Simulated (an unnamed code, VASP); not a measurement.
# BaO: VASP beside the unnamed code, part 2 of 3

Wanted: the spread between two codes on one cell, functional and k mesh.  The cell is taken from a series of runs on this material, whose earlier steps may have relaxed or scaled it; both programs get it as it stands.

VASP 6.6.1 and the unnamed code.

So far: Set-up; the unnamed code: zone-centre phonons, PBEsol.

**3. VASP: zone-centre phonons, PBEsol**

Level of this step: PBEsol; plane waves and PAW (Ba_sv, O) (VASP).

The same cell, functional and mesh now go to VASP, with its own data sets and cutoff.

Lines of VASP's logs that name or quote its potential files are left out.

The input, INCAR:

```
SYSTEM = BaO
PREC = Accurate
ENCUT = 600
EDIFF = 1E-08
NELM = 120
ISMEAR = 0
SIGMA = 0.01
LREAL = .FALSE.
ALGO = Normal
GGA = PS
NBANDS = 22
LORBIT = 11
LWAVE = .FALSE.
LCHARG = .FALSE.
ISIF = 2
IBRION = 8
LEPSILON = .TRUE.
LASPH = .TRUE.
GGA_COMPAT = .FALSE.
EFERMI = MIDGAP
NELMDL = -8
KPAR = 2
```

The input, POSCAR:

```
BaO
1.0
    2.6669695998      2.6669695998      0.0000000000
   -2.6669695998      2.6669695998      0.0000000000
    0.0000000000      0.0000000000     29.3400010000
Ba O
2 2
Direct
    0.0000000000      0.0000000000      0.2216812008
    0.5000000000      0.5000000000      0.3158102601
    0.5000000000      0.5000000000      0.2313398737
    0.0000000000      0.0000000000      0.3061515872
```

The input, KPOINTS:

```
Automatic mesh
0
Gamma
8 8 1
0 0 0
```

Potentials, in the order of the species: Ba_sv and O (PBE family, release 64).

Run with:

```sh
> mpirun -np 2 vasp_std
```

What it wrote:

```text
[banner, memory and clock lines left out]
running    2 mpi-ranks, on    1 nodes
 distrk:  each k-point on    1 cores,    2 groups
 distr:  one band on    1 cores,    1 groups

 POSCAR found type information on POSCAR BaO
 POSCAR found :  2 types and       4 ions
|                                                                             |
|               ----> ADVICE to this user running VASP <----                  |
|                                                                             |
|     You enforced a specific xc type in the INCAR file but a different       |
|     [... a line on the potential file left out ...]
|     I HOPE YOU KNOW WHAT YOU ARE DOING!                                     |
|                                                                             |

 LDA part: xc-table for (Slater+PW92), standard interpolation
 POSCAR, INCAR and KPOINTS ok, starting setup
 FFT: planning ... GRIDC
 FFT: planning ... GRID_SOFT
 FFT: planning ... GRID
 WAVECAR not read
 entering main loop
       N       E                     dE             d eps       ncg     rms          rms(c)
DAV:   1     0.372945771822E+03    0.37295E+03   -0.12390E+04   716   0.118E+03
DAV:   2     0.344051302721E+02   -0.33854E+03   -0.32090E+03  1022   0.259E+02
DAV:   3    -0.300997864985E+02   -0.64505E+02   -0.63795E+02  1026   0.126E+02
DAV:   4    -0.321944098647E+02   -0.20946E+01   -0.20880E+01   906   0.242E+01
DAV:   5    -0.322746150808E+02   -0.80205E-01   -0.80194E-01   990   0.407E+00
DAV:   6    -0.322761592281E+02   -0.15441E-02   -0.15441E-02   874   0.474E-01
DAV:   7    -0.322761789177E+02   -0.19690E-04   -0.19689E-04   990   0.606E-02
DAV:   8    -0.322761790757E+02   -0.15806E-06   -0.15803E-06   874   0.600E-03    0.144E+01
DAV:   9    -0.258209456716E+02    0.64552E+01   -0.32009E+01   762   0.330E+01    0.922E+00
DAV:  10    -0.252821985315E+02    0.53875E+00   -0.28409E+00   830   0.101E+01    0.444E+00
DAV:  11    -0.246424851661E+02    0.63971E+00   -0.60824E-01   792   0.487E+00    0.161E+00
DAV:  12    -0.243837124231E+02    0.25877E+00   -0.18686E-01   914   0.236E+00    0.588E-01
DAV:  13    -0.242863518387E+02    0.97361E-01   -0.48889E-02   846   0.125E+00    0.217E-01
DAV:  14    -0.242589762838E+02    0.27376E-01   -0.29570E-02   864   0.783E-01    0.192E-01
[...]
DAV:  23    -0.242653954595E+02   -0.83772E-04   -0.81335E-06   800   0.777E-03    0.105E-03
DAV:  24    -0.242654242157E+02   -0.28756E-04   -0.11920E-06   796   0.357E-03    0.624E-04
DAV:  25    -0.242654276223E+02   -0.34066E-05   -0.79927E-08   738   0.121E-03    0.311E-04
DAV:  26    -0.242654301456E+02   -0.25233E-05   -0.46915E-08   614   0.856E-04    0.250E-04
DAV:  27    -0.242654305919E+02   -0.44631E-06   -0.13411E-08   602   0.599E-04    0.432E-05
DAV:  28    -0.242654306818E+02   -0.89879E-07    0.33474E-09   534   0.205E-04    0.505E-05
DAV:  29    -0.242654307677E+02   -0.85970E-07    0.27373E-09   492   0.131E-04    0.300E-05
DAV:  30    -0.242654307724E+02   -0.47162E-08    0.46155E-09   540   0.687E-05
   1 F= -.24265431E+02 E0= -.24265431E+02  d E =0.000000E+00
 Linear response reoptimize wavefunctions to high precision
DAV:   1    -0.242654307857E+02   -0.13227E-07    0.46124E-09   466   0.630E-05
DAV:   2    -0.242654307857E+02   -0.14552E-10    0.48661E-09   534   0.368E-05
DAV:   3    -0.242654307856E+02    0.38199E-10    0.49293E-09   534   0.153E-05
 Linear response G [H, r] |phi>, progress :
  Direction:   1
       N       E                     dE             d eps       ncg     rms
RMM:   1    -0.126186032068E+03   -0.12619E+03    0.54149E+02  1454   0.110E+02
RMM:   2    -0.129129034044E+03   -0.29430E+01   -0.55641E+01  1308   0.227E+01
RMM:   3    -0.130397946797E+03   -0.12689E+01   -0.47273E+00  1466   0.575E+00
RMM:   4    -0.130529497950E+03   -0.13155E+00   -0.34672E-01  1483   0.146E+00
RMM:   5    -0.130544422183E+03   -0.14924E-01   -0.56168E-02  1517   0.488E-01
RMM:   6    -0.130546675458E+03   -0.22533E-02   -0.40275E-02  1527   0.151E-01
RMM:   7    -0.130546990059E+03   -0.31460E-03   -0.18903E-02  1541   0.594E-02
[...]
RMM:  14    -0.284048279746E+00   -0.36827E-03   -0.52355E-03  1288   0.135E-02    0.398E-03
RMM:  15    -0.282991593117E+00    0.10567E-02    0.34354E-03  1269   0.783E-03    0.935E-04
RMM:  16    -0.283144777657E+00   -0.15318E-03    0.59937E-03  1361   0.367E-03    0.907E-04
RMM:  17    -0.283726044288E+00   -0.58127E-03   -0.62813E-04  1279   0.209E-03    0.515E-04
RMM:  18    -0.283665412834E+00    0.60631E-04    0.31193E-04  1302   0.157E-03    0.123E-04
RMM:  19    -0.283739290276E+00   -0.73877E-04   -0.92402E-04  1212   0.634E-04    0.104E-04
RMM:  20    -0.283682335390E+00    0.56955E-04   -0.68584E-05  1161   0.330E-04    0.117E-04
RMM:  21    -0.283654423887E+00    0.27912E-04    0.22060E-04  1242   0.469E-04    0.733E-05
RMM:  22    -0.283666104835E+00   -0.11681E-04    0.20772E-04  1064   0.220E-04    0.300E-05
RMM:  23    -0.283679888331E+00   -0.13783E-04    0.13319E-05  1058   0.138E-04    0.295E-05
RMM:  24    -0.283677881101E+00    0.20072E-05    0.42906E-05   806   0.642E-05    0.119E-05
RMM:  25    -0.283678494127E+00   -0.61303E-06    0.20706E-05   864   0.655E-05    0.418E-06
 change of polarisation eV/A/(eV/A) component  3 :    -0.000    -0.000     0.528
[...]
force on displaced ion       1 direction 1 :  -2.954   0.000  -0.003
 Born effective charge ion    1 direction 1 :   2.756   0.000   0.000
 Linear response progress:
  Degree of freedom:   2/  4
       N       E                     dE             d eps       ncg     rms          rms(c)
RMM:   1    -0.267524105052E+00   -0.26752E+00    0.22785E-01  1271   0.238E+00
RMM:   2    -0.276233842819E+00   -0.87097E-02   -0.41250E-02  1326   0.606E-01    0.182E-01
RMM:   3    -0.276510509304E+00   -0.27667E-03   -0.19882E-03  1309   0.180E-01    0.117E-01
RMM:   4    -0.276759635813E+00   -0.24913E-03   -0.77200E-04  1291   0.110E-01    0.299E-02
RMM:   5    -0.276876541994E+00   -0.11691E-03   -0.93907E-05  1396   0.401E-02    0.115E-02
RMM:   6    -0.276904378352E+00   -0.27836E-04   -0.24461E-05  1332   0.178E-02    0.435E-03
RMM:   7    -0.276907555267E+00   -0.31769E-05    0.24200E-05  1349   0.801E-03    0.239E-03
RMM:   8    -0.276907032368E+00    0.52290E-06    0.76382E-05  1345   0.478E-03    0.113E-03
RMM:   9    -0.276904715551E+00    0.23168E-05    0.47717E-06  1360   0.257E-03    0.804E-04
RMM:  10    -0.276901146118E+00    0.35694E-05    0.85084E-06  1299   0.260E-03    0.456E-04
RMM:  11    -0.276899737887E+00    0.14082E-05   -0.60487E-06  1363   0.128E-03    0.296E-04
RMM:  12    -0.276897017601E+00    0.27203E-05   -0.20372E-07  1331   0.108E-03    0.170E-04
RMM:  13    -0.276894979797E+00    0.20378E-05    0.49775E-06  1354   0.674E-04    0.127E-04
RMM:  14    -0.276893588412E+00    0.13914E-05   -0.37513E-07  1319   0.562E-04    0.562E-05
RMM:  15    -0.276893522640E+00    0.65772E-07    0.29859E-06  1316   0.220E-04    0.307E-05
RMM:  16    -0.276893538339E+00   -0.15699E-07    0.22615E-06  1298   0.136E-04    0.181E-05
RMM:  17    -0.276893517442E+00    0.20897E-07    0.29086E-06  1294   0.122E-04    0.135E-05
RMM:  18    -0.276893411004E+00    0.10644E-06   -0.18584E-06  1312   0.600E-05    0.519E-06
RMM:  19    -0.276893408970E+00    0.20331E-08    0.40056E-07  1286   0.446E-05    0.389E-06
RMM:  20    -0.276893396241E+00    0.12729E-07   -0.37738E-07  1288   0.352E-05    0.175E-06
RMM:  21    -0.276893376957E+00    0.19284E-07    0.41885E-07  1220   0.191E-05    0.164E-06
RMM:  22    -0.276893368780E+00    0.81771E-08   -0.55651E-09  1255   0.964E-06    0.579E-07
 first order change of Fermi-energy  -0.85217E+00
 force on displaced ion       1 direction 3 :   0.000   0.000 -10.726
 Born effective charge ion    1 direction 3 :   0.000   0.000   0.538
 Linear response progress:
  Degree of freedom:   3/  4
       N       E                     dE             d eps       ncg     rms          rms(c)
RMM:   1    -0.366357236844E+00   -0.36636E+00    0.24917E-01  1797   0.305E+00
RMM:   2    -0.360036173027E+00    0.63211E-02   -0.22178E-02  1595   0.434E-01    0.988E-02
RMM:   3    -0.361456367576E+00   -0.14202E-02   -0.32749E-03  1504   0.153E-01    0.599E-02
RMM:   4    -0.362549066958E+00   -0.10927E-02   -0.61578E-04  1478   0.107E-01    0.200E-02
RMM:   5    -0.362716231319E+00   -0.16716E-03   -0.18739E-04  1778   0.349E-02    0.899E-03
RMM:   6    -0.362701122424E+00    0.15109E-04   -0.11913E-05  1771   0.131E-02    0.179E-03
RMM:   7    -0.362725682080E+00   -0.24560E-04   -0.12364E-05  1935   0.538E-03    0.839E-04
RMM:   8    -0.362712361961E+00    0.13320E-04   -0.11163E-05  1972   0.203E-03    0.245E-04
RMM:   9    -0.362713306407E+00   -0.94445E-06   -0.77039E-06  2118   0.805E-04    0.101E-04
RMM:  10    -0.362712478076E+00    0.82833E-06   -0.46680E-06  1975   0.265E-04    0.542E-05
RMM:  11    -0.362712344560E+00    0.13352E-06   -0.10107E-06  2211   0.890E-05    0.466E-05
RMM:  12    -0.362712349800E+00   -0.52402E-08   -0.47494E-07  1797   0.532E-05    0.787E-06
RMM:  13    -0.362712341423E+00    0.83775E-08   -0.16072E-07  2096   0.185E-05    0.299E-06
RMM:  14    -0.362712338340E+00    0.30828E-08   -0.94807E-08  2064   0.706E-06    0.161E-06
 first order change of Fermi-energy   0.37540E-03
 force on displaced ion       3 direction 1 :  -2.265   0.000   0.010
 Born effective charge ion    3 direction 1 :  -2.756   0.000  -0.000
 Linear response progress:
  Degree of freedom:   4/  4
       N       E                     dE             d eps       ncg     rms          rms(c)
RMM:   1    -0.386227647989E+00   -0.38623E+00    0.22645E-01  1294   0.304E+00
RMM:   2    -0.377200046351E+00    0.90276E-02   -0.19852E-02  1168   0.475E-01    0.185E-01
RMM:   3    -0.377900627312E+00   -0.70058E-03   -0.39412E-03  1239   0.183E-01    0.917E-02
RMM:   4    -0.378564522162E+00   -0.66389E-03   -0.15577E-03  1276   0.141E-01    0.226E-02
RMM:   5    -0.378607097495E+00   -0.42575E-04   -0.29437E-04  1371   0.427E-02    0.135E-02
RMM:   6    -0.378568280296E+00    0.38817E-04   -0.19094E-05  1380   0.160E-02    0.658E-03
RMM:   7    -0.378510665454E+00    0.57615E-04   -0.16379E-05  1319   0.110E-02    0.238E-03
RMM:   8    -0.378509707155E+00    0.95830E-06    0.26374E-05  1385   0.388E-03    0.111E-03
RMM:   9    -0.378504875835E+00    0.48313E-05   -0.94249E-06  1380   0.231E-03    0.445E-04
RMM:  10    -0.378505691735E+00   -0.81590E-06   -0.11789E-05  1419   0.112E-03    0.291E-04
RMM:  11    -0.378505581323E+00    0.11041E-06    0.95888E-07  1359   0.750E-04    0.185E-04
RMM:  12    -0.378505096215E+00    0.48511E-06    0.15152E-06  1372   0.544E-04    0.121E-04
RMM:  13    -0.378504261007E+00    0.83521E-06    0.97274E-06  1306   0.487E-04    0.912E-05
RMM:  14    -0.378504296396E+00   -0.35388E-07   -0.11817E-06  1328   0.291E-04    0.708E-05
[...]
RMM:  19    -0.378504347505E+00   -0.16434E-07   -0.77141E-07  1280   0.322E-05    0.315E-06
RMM:  20    -0.378504335452E+00    0.12053E-07   -0.10069E-08  1249   0.236E-05    0.193E-06
RMM:  21    -0.378504343308E+00   -0.78565E-08   -0.27986E-07  1173   0.146E-05    0.138E-06
RMM:  22    -0.378504341352E+00    0.19556E-08    0.11133E-07  1154   0.876E-06    0.737E-07
RMM:  23    -0.378504339896E+00    0.14563E-08   -0.10467E-07  1155   0.726E-06    0.330E-07
RMM:  24    -0.378504340592E+00   -0.69601E-09   -0.20072E-07  1008   0.449E-06    0.215E-07
RMM:  25    -0.378504340478E+00    0.11398E-09   -0.12304E-07  1019   0.416E-06    0.172E-07
RMM:  26    -0.378504340040E+00    0.43822E-09   -0.11699E-07   967   0.388E-06    0.572E-08
 first order change of Fermi-energy   0.63131E-01
 force on displaced ion       3 direction 3 :  -0.000  -0.000  -7.301
 Born effective charge ion    3 direction 3 :   0.000   0.000  -0.538
 Born effective charges drift removed
 Linear response finished
```

[end of part 2 of 3]

[Lines on the potential files, build, host, timing and source positions are cut from VASP's logs without a mark.]

[Logs are printed without paths, hosts, clocks, repeated set-up lines and the standing remarks that a program may print on its own settings, such as how far it seeks lower states.]

[Hosts, paths, dates, database ids (printed as entryN), source tags and the programs' standing remarks are cut or masked in the printed files.]
